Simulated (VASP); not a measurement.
# CaGeBH (P3m1) in VASP: further runs

The runs below take CaGeBH through relaxation of shape and atoms at fixed volume, relaxation of cell and atoms, with LDA.

All numbers are computed with VASP 6.6.1; they aren't measurements. Logs are shortened: lines on timing, memory, paths and dates and some standing lists are left out, and cuts for length are marked.

## 1. The cell of the first run

It takes space group P3m1 (No. 156, trigonal). Conventional cell: a = 3.584 Å, b = 3.584 Å, c = 4.378 Å, α = 90.00°, β = 90.00°, γ = 120.00°. Within 2.8 Å of Ca (site symmetry 3m) lie 3 H at 2.12 Å and 3 B at 2.68 Å. Within 1.7 Å of B (site symmetry 3m) lie 1 H at 1.26 Å. Within 2.8 Å of Ge (site symmetry 3m) lie 3 B at 2.15 Å and 3 H at 2.77 Å. H (site symmetry 3m) has 1 B at 1.26 Å within 1.7 Å.

## 2. Relaxation of shape and atoms at fixed volume, LDA (volume scaled by 0.97)

The input, INCAR:

```
  ALGO = Normal
  EDIFF = 1E-6
  EDIFFG = -0.001
  ENCUT = 600
  GGA = CA
  IBRION = 2
  ISIF = 4
  ISMEAR = 0
  LASPH = T
  LCHARG = F
  LREAL = F
  LWAVE = F
  NELM = 80
  NSW = 80
  PREC = Accurate
  SIGMA = 0.01
```

The input, KPOINTS:

```
k-points
0
Gamma
  12 12 8
```

The input, POSCAR:

```
CaGeBH
1.0
    3.5840713747      0.0000025913      0.0000000000
   -1.7920379315      3.1038955638      0.0000000000
    0.0000000000      0.0000000000      4.3784524498
Ca B Ge H
1 1 1 1
Direct
    0.3333333333      0.6666666667     -0.0168754653
    0.0000000000      0.0000000000      0.5937941706
    0.6666666667      0.3333333333      0.4608593147
    0.0000000000      0.0000000000      0.8810219799
```

Potentials or basis: VASP PAW LDA potentials, release 64 (Ca_sv, B, Ge_d, H).

Launch:

```console
$ cat potpaw_LDA.64/Ca_sv/POTCAR potpaw_LDA.64/B/POTCAR potpaw_LDA.64/Ge_d/POTCAR potpaw_LDA.64/H/POTCAR > POTCAR
$ mpirun -np 1 vasp_std > vasp.out
```

OUTCAR:

```text
EDIFF = 1E-6
   EDIFFG = -0.001
   ENCUT = 600
   GGA = CA
   IBRION = 2
   ISIF = 4
   ISMEAR = 0
   LASPH = T
   LREAL = F
   NELM = 80
   NSW = 80
   PREC = Accurate

 ion  position               nearest neighbor table
   1  0.333  0.667  0.983-   3 2.94   3 2.94   3 2.94
   2  0.000  0.000  0.594-   4 1.26   3 2.15   3 2.15   3 2.15
   3  0.667  0.333  0.461-   2 2.15   2 2.15   2 2.15   1 2.94   1 2.94   1 2.94
   4  0.000  0.000  0.881-   2 1.26

  LATTYP: Found a hexagonal cell.
 ALAT       =     3.5840713747
 C/A-ratio  =     1.2216420914

  Lattice vectors:

 A1 = (   3.5840713747,   0.0000025913,   0.0000000000)
 A2 = (  -1.7920379315,   3.1038955638,   0.0000000000)
 A3 = (   0.0000000000,   0.0000000000,   4.3784524498)

Analysis of symmetry for initial positions (statically):
=====================================================================
 Subroutine PRICEL returns:
 Original cell was already a primitive cell.

 Routine SETGRP: Setting up the symmetry group for a
 hexagonal supercell.

 Subroutine GETGRP returns: Found  6 space group operations
 (whereof  6 operations were pure point group operations)
 out of a pool of 24 trial point group operations.

The static configuration has the point symmetry C_3v.

Analysis of symmetry for dynamics (positions and initial velocities):
=====================================================================
 Subroutine PRICEL returns:
 Original cell was already a primitive cell.

 Routine SETGRP: Setting up the symmetry group for a
 hexagonal supercell.

 Subroutine GETGRP returns: Found  6 space group operations
 (whereof  6 operations were pure point group operations)
 out of a pool of 24 trial point group operations.

The dynamic configuration has the point symmetry C_3v.

 Subroutine INISYM returns: Found  6 space group operations
 (whereof  6 operations are pure point group operations),
 and found     1 'primitive' translations

----------------------------------------------------------------------------------------

                                     Primitive cell

  volume of cell :      48.7085

  direct lattice vectors                    reciprocal lattice vectors
     3.584071375  0.000002591  0.000000000     0.279012184  0.161088029  0.000000000
    -1.792037931  3.103895564  0.000000000    -0.000000233  0.322175654  0.000000000
     0.000000000  0.000000000  4.378452450     0.000000000  0.000000000  0.228391198

  length of vectors
     3.584071375  3.584071375  4.378452450     0.322175654  0.322175654  0.228391198

  position of ions in fractional coordinates (direct lattice)
     0.333333333  0.666666667  0.983124535
     0.000000000  0.000000000  0.593794171
     0.666666667  0.333333333  0.460859315
     0.000000000  0.000000000  0.881021980

  ion indices of the primitive-cell ions
   primitive index   ion index
                 1           1
                 2           2
                 3           3
                 4           4

----------------------------------------------------------------------------------------

 KPOINTS: k-points

Automatic generation of k-mesh.
 Grid dimensions read from file:
 generate k-points for:   12   12    8

 Generating k-lattice:

  Cartesian coordinates                     Fractional coordinates (reciprocal lattice)
     0.023251015  0.013424002  0.000000000     0.083333333  0.000000000  0.000000000
    -0.000000019  0.026847971  0.000000000     0.000000000  0.083333333  0.000000000
     0.000000000  0.000000000  0.028548900     0.000000000  0.000000000  0.125000000

  Length of vectors
     0.026847971  0.026847971  0.028548900

  Shift w.r.t. Gamma in fractional coordinates (k-lattice)
     0.000000000  0.000000000  0.000000000

 Subroutine IBZKPT returns following result:
 ===========================================

 Found    131 irreducible k-points:

 Following reciprocal coordinates:
            Coordinates               Weight
  0.000000  0.000000  0.000000      1.000000
  0.083333 -0.000000  0.000000      6.000000
  0.166667 -0.000000  0.000000      6.000000
  0.250000  0.000000  0.000000      6.000000
  0.333333 -0.000000  0.000000      6.000000
  0.416667 -0.000000  0.000000      6.000000
[... 16 lines left out ...]
  0.166667 -0.000000  0.125000      6.000000
  0.000000  0.166667  0.125000      6.000000
 [... further k-points ...]
   k-points           NKPTS =    131   k-points in BZ     NKDIM =    131   number of bands    NBANDS=     18
   number of dos      NEDOS =    301   number of ions     NIONS =      4
   total plane-waves  NPLWV =  32400
   dimension x,y,z NGX =    30 NGY =   30 NGZ =   36
   dimension x,y,z NGXF=    60 NGYF=   60 NGZF=   72
   ions per type =               1   1   1   1
   NGX,Y,Z   is equivalent  to a cutoff of  13.92, 13.92, 13.67 a.u.
   NGXF,Y,Z  is equivalent  to a cutoff of  27.83, 27.83, 27.34 a.u.
 SYSTEM =  unknown system
   PREC   = accura    normal or accurate (medium, high low for compatibility)
   ISTART =      0    job   : 0-new  1-cont  2-samecut
   ICHARG =      2    charge: 1-file 2-atom 10-const
   ISPIN  =      1    spin polarized calculation?
   LNONCOLLINEAR =      F non collinear calculations
   LSORBIT =      F    spin-orbit coupling
   LASPH  =      T    aspherical Exc in radial PAW
   ENCUT  =  600.0 eV  44.10 Ry    6.64 a.u.   7.16  7.16  8.74*2*pi/ulx,y,z
   NELM   =     80;   NELMIN=  2; NELMDL= -5     # of ELM steps
   EDIFF  = 0.1E-05   stopping-criterion for ELM
   LREAL  =      F    real-space projection
   EDIFFG = -.1E-02   stopping-criterion for IOM
   NSW    =     80    number of steps for IOM
   IBRION =      2    ionic relax: 0-MD 1-quasi-New 2-CG
   NFREE  =      1    steps in history (QN), initial steepest desc. (CG)
   ISIF   =      4    stress and relaxation
   ISYM   =      2    0-nonsym 1-usesym 2-fastsym
   POTIM  = 0.5000    time-step for ionic-motion
   TEBEG  =    0.0;   TEEND  =   0.0 temperature during run
   PSTRESS=    0.0 pullay stress
   NELECT =      28.0000    total number of electrons
   NUPDOWN=      -1.0000    fix difference up-down
   EMIN   =  10.00;   EMAX   =-10.00  energy-range for DOS
   EFERMI =   0.00;   METHOD = LEGACY
   ISMEAR =     0;   SIGMA  =   0.01  broadening in eV -4-tet -1-fermi 0-gaus
   EFERMI_NEDOS =   21; number of points for ismear=-14 and -15
   IALGO  =     38    algorithm
   IMIX   =      4    mixing-type and parameters
     AMIX     =   0.40;   BMIX     =  1.00
     AMIX_MAG =   1.60;   BMIX_MAG =  1.00
  volume/ion in A,a.u.               =      12.18        82.18
  Fermi-wavevector in a.u.,A,eV,Ry     =   1.361213  2.572319 25.210234  1.852900
  Thomas-Fermi vector in A             =   2.487808
   LORBIT       =      0    0 simple, 1 ext, 2 COOP (PROOUT), +10 PAW based schemes
   GGA     = CA    functional components
   LHFCALC =     F    Hartree Fock is set to
   AEXX    =    0.0000 exact exchange contribution
   IVDW    =     0    specifies the selected vdW correction
   LEPSILON=     F    determine dielectric tensor
   LRPA    =     F    only Hartree local field effects (RPA)
 conjugate gradient relaxation of ions
 non-spin polarized calculation
 Gauss-broadening in eV      SIGMA  =   0.01
  energy-cutoff  :      600.00
  volume of cell :       48.71
 maximum number of plane-waves:      1647
 NGX is ok and might be reduce to    30
   NGX = 15   NGY = 15   NGZ = 17

--------------------------------------- Ionic step        1  -------------------------------------------

 number of electron      28.0000012 magnetization

 Free energy of the ion-electron system (eV)
  ---------------------------------------------------
  ext. energy  EPLUGINS =         0.00000000
  ---------------------------------------------------
  free energy    TOTEN  =       -19.92121032 eV

  energy without entropy =      -19.92121032  energy(sigma->0) =      -19.92121032

------------------------ aborting loop because EDIFF is reached ----------------------------------------

  FORCE on cell =-STRESS in cart. coord.  units (eV):
  Direction    XX          YY          ZZ          XY          YZ          ZX
  --------------------------------------------------------------------------------------
  -------------------------------------------------------------------------------------
  Total        1.1556301      1.1556301      0.9416406     -0.0000000      0.0000000      0.0000000
  in kB       38.0123622     38.0123622     30.9735639     -0.0000000      0.0000000      0.0000000
  external PRESSURE =      35.6660961 kB  Pullay stress =       0.0000000 kB
[... 95 lines left out ...]
  FREE ENERGIE OF THE ION-ELECTRON SYSTEM (eV)
  ---------------------------------------------------
  free  energy   TOTEN  =       -19.9228488402 eV

  energy  without entropy=      -19.9228488402  energy(sigma->0) =      -19.92284884

[... ionic steps 4 to 18 ...]

--------------------------------------- Ionic step       19  -------------------------------------------

 number of electron      28.0000012 magnetization

------------------------ aborting loop because EDIFF is reached ----------------------------------------

  FORCE on cell =-STRESS in cart. coord.  units (eV):
  Direction    XX          YY          ZZ          XY          YZ          ZX
  --------------------------------------------------------------------------------------
  -------------------------------------------------------------------------------------
  Total        0.9219767      0.9219767      0.9249945     -0.0000000     -0.0000000     -0.0000000
  in kB       30.3267551     30.3267551     30.4260197     -0.0000000     -0.0000000     -0.0000000
  external PRESSURE =      30.3598433 kB  Pullay stress =       0.0000000 kB
[... 61 lines left out ...]
  energy  without entropy=      -19.9237895520  energy(sigma->0) =      -19.92378955

--------------------------------------- Ionic step       21  -------------------------------------------

 number of electron      28.0000012 magnetization

 Free energy of the ion-electron system (eV)
  ---------------------------------------------------
  ext. energy  EPLUGINS =         0.00000000
  ---------------------------------------------------
  free energy    TOTEN  =       -19.92378956 eV

  energy without entropy =      -19.92378956  energy(sigma->0) =      -19.92378956

 E-fermi :   6.0765     XC(G=0): -11.2246

 val. band max:        5.9178401632   @ k =   0.0000   0.0000   0.5000
 cond. band min:       6.2720552680   @ k =   0.5000   0.0000   0.0000
 fundamental gap:      0.3542151048
 Fermi energy:         6.0764806803

 k-point     1 :       0.0000    0.0000    0.0000
  band No.  band energies     occupation
      1     -34.1861      2.00000
      2     -18.4126      2.00000
      3     -18.4126      2.00000
      4     -18.3548      2.00000
      5     -18.3504      2.00000
      6     -18.3504      2.00000
[... 10 lines left out ...]
     17       9.5028      0.00000
     18       9.9532      0.00000
[... 466 lines left out ...]
      2     -18.4127      2.00000
      3     -18.4065      2.00000
      4     -18.3550      2.00000
      5     -18.3512      2.00000
      6     -18.3511      2.00000
[... 10 lines left out ...]
     17       9.5209      0.00000
     18       9.8896      0.00000

 [... further k-points ...]

------------------------ aborting loop because EDIFF is reached ----------------------------------------

  FORCE on cell =-STRESS in cart. coord.  units (eV):
  Direction    XX          YY          ZZ          XY          YZ          ZX
  --------------------------------------------------------------------------------------
  -------------------------------------------------------------------------------------
  Total        0.9235550      0.9235550      0.9198745     -0.0000000     -0.0000000      0.0000000
  in kB       30.3786709     30.3786709     30.2576097     -0.0000000     -0.0000000      0.0000000
  external PRESSURE =      30.3383172 kB  Pullay stress =       0.0000000 kB
[... 19 lines left out ...]
  FREE ENERGIE OF THE ION-ELECTRON SYSTEM (eV)
  ---------------------------------------------------
  free  energy   TOTEN  =       -19.9237895620 eV

  energy  without entropy=      -19.9237895620  energy(sigma->0) =      -19.92378956

 reached required accuracy - stopping structural energy minimisation
```

Wall time 5.1 min (1 thread of Intel Xeon 6975P-C (Granite Rapids), shared host); peak memory 0.31 GiB.

Results:

```yaml
Free_energy: -19.9238 eV
Energy_gained_by_relaxing: 0.6 meV/atom
Ionic_steps: 21
Pressure_after_relaxing: 3.0 GPa
Band_gap_on_the_k_mesh: 0.35 eV, indirect (least direct gap 1.63 eV)
```

Step by step:
```
step  energy change (eV)  largest force (eV/Å)  pressure (GPa)  volume (Å³)
   1              0.0000                0.1662            3.57        48.71
   2             -0.0016                0.0332            3.25        48.71
   3             -0.0016                0.0475            3.24        48.71
   4             -0.0025                0.0188            3.05        48.71
   5             -0.0026                0.0093            3.04        48.71
   6             -0.0026                0.0105            3.02        48.71
   7             -0.0026                0.0029            3.03        48.71
   8             -0.0026                0.0031            3.04        48.71
   9             -0.0026                0.0019            3.04        48.71
  10             -0.0026                0.0105            3.03        48.71
  11             -0.0026                0.0044            3.03        48.71
  12             -0.0026                0.0037            3.03        48.71
  13             -0.0026                0.0030            3.03        48.71
  14             -0.0026                0.0028            3.03        48.71
  15             -0.0026                0.0027            3.04        48.71
  16             -0.0026                0.0019            3.06        48.71
  17             -0.0026                0.0022            3.03        48.71
  18             -0.0026                0.0015            3.04        48.71
  19             -0.0026                0.0013            3.04        48.71
  20             -0.0026                0.0011            3.04        48.71
  21             -0.0026                0.0009            3.03        48.71
```

Final structure:
```cif
data_structure
_symmetry_space_group_name_H-M 'P 1'
_symmetry_Int_Tables_number 1
_cell_length_a 3.5967
_cell_length_b 3.5967
_cell_length_c 4.3478
_cell_angle_alpha 90.000
_cell_angle_beta 90.000
_cell_angle_gamma 120.000
_cell_volume 48.71
loop_
_atom_site_label
_atom_site_type_symbol
_atom_site_fract_x
_atom_site_fract_y
_atom_site_fract_z
_atom_site_occupancy
Ca1 Ca 0.33333 0.66667 0.98498 1
B1 B 0.00000 0.00000 0.59137 1
Ge1 Ge 0.66667 0.33333 0.45954 1
H1 H 0.00000 0.00000 0.88291 1
```

Caveat: the cell differs from its parent crystal (volume scaled by 0.97). A k mesh can miss the band edges.

## 3. Relaxation of cell and atoms, LDA

This run uses another cell than the first one, of 12.55 Å³/atom, 1.031 times its volume.

The input, INCAR:

```
SYSTEM = CaGeBH
PREC     = Accurate       ! precision mode
ENCUT    = 600            ! plane-wave cutoff, eV
EDIFF    = 1E-6           ! SCF threshold, eV
ISMEAR   = 0              ! smearing method
SIGMA    = 0.02           ! smearing width, eV
LREAL    = .False.        ! projectors in reciprocal space
LASPH    = .True.         ! aspherical terms in the spheres
NELM     = 60             ! most SCF steps
ALGO     = Normal         ! electronic algorithm
ISIF     = 3              ! what is computed and relaxed
LWAVE    = .False.        ! write WAVECAR
LCHARG   = .False.        ! write CHGCAR
GGA      = CA             ! functional
IBRION   = 2              ! ionic algorithm
NSW      = 100            ! ionic steps
EDIFFG   = -0.005         ! ionic threshold
```

The input, KPOINTS:

```
regular mesh
0
Gamma
  12 12 8
  0 0 0
```

The input, POSCAR:

```
CaGeBH
1.0
    3.6219751956      0.0000026187      0.0000000000
   -1.8109898656      3.1367212220      0.0000000000
    0.0000000000      0.0000000000      4.4198005223
Ca B Ge H
1 1 1 1
Direct
    0.3333333333      0.6666666667     -0.0174833048
    0.0000000000      0.0000000000      0.5939494815
    0.6666666667      0.3333333333      0.4610479344
    0.0000000000      0.0000000000      0.8812858889
```

Potentials or basis: VASP PAW LDA potentials, release 64 (Ca_sv, B, Ge_d, H).

Launch:

```console
$ cat potpaw_LDA.64/Ca_sv/POTCAR potpaw_LDA.64/B/POTCAR potpaw_LDA.64/Ge_d/POTCAR potpaw_LDA.64/H/POTCAR > POTCAR
$ mpirun -np 1 vasp_std > vasp.out
```

Wall time 4.2 min (1 thread of Intel Xeon 6975P-C (Granite Rapids), shared host); peak memory 0.31 GiB.

Results (log left out):

- Free energy: -19.9399 eV
- Relaxed volume: 12.60 Å³/atom
- Relaxed cell: a = 3.625 Å, b = 3.625 Å, c = 4.431 Å, α = 90.00°, β = 90.00°, γ = 120.00°
- Space group after relaxing (to 0.05 Å): P3m1 (No. 156)
- Energy gained by relaxing: 0.1 meV/atom
- Ionic steps: 14
- Pressure after relaxing: 0.0 GPa
- Largest force after relaxing: 0.005 eV/Å
- Band gap on the k mesh: 0.51 eV, indirect (least direct gap 1.71 eV)

Forces in eV/Å, atoms in the order of the input:
```
Ca   0.000  0.000  0.005
B    0.000  0.000 -0.003
Ge   0.000  0.000  0.003
H    0.000  0.000 -0.005
```

Step by step:
```csv
step,energy change (eV),largest force (eV/Å),pressure (GPa),volume (Å³)
1,0.0000,0.0357,0.37,50.21
2,-0.0002,0.0377,-0.03,50.42
3,-0.0002,0.0326,0.10,50.40
4,-0.0002,0.0369,-0.16,50.42
5,-0.0002,0.0341,0.01,50.41
6,-0.0003,0.0111,-0.20,50.44
7,-0.0003,0.0119,-0.09,50.44
8,-0.0003,0.0115,-0.06,50.44
9,-0.0003,0.0092,0.10,50.41
10,-0.0003,0.0092,0.00,50.41
11,-0.0003,0.0093,-0.01,50.41
12,-0.0003,0.0100,0.08,50.40
13,-0.0003,0.0049,-0.07,50.41
14,-0.0003,0.0048,0.03,50.42
```

Final structure:
```
CELL_PARAMETERS angstrom
3.62452 0.00000 0.00000
-1.81226 3.13893 0.00000
0.00000 0.00000 4.43129
ATOMIC_POSITIONS crystal
Ca 0.33333 0.66667 0.98344
B 0.00000 0.00000 0.59371
Ge 0.66667 0.33333 0.46104
H 0.00000 0.00000 0.88062
```

Levels at points of the mesh, in eV from the valence-band top:
| k point | band 12 | band 13 | band 14 | band 15 | band 16 | band 17 |
| --- | --- | --- | --- | --- | --- | --- |
| (0.00, 0.00, 0.00) | -2.03 | -1.16 | -1.16 | 2.04 | 3.62 | 3.62 |
| (0.50, 0.00, 0.00) | -4.78 | -2.41 | -1.19 | 0.51 | 2.44 | 3.19 |
| (0.00, 0.00, 0.50) | -0.65 | -0.65 | 0.00 | 2.00 | 2.00 | 2.35 |
| (0.50, 0.00, 0.50) | -5.45 | -2.76 | -2.41 | 2.17 | 3.33 | 3.78 |

A k mesh can miss the band edges.
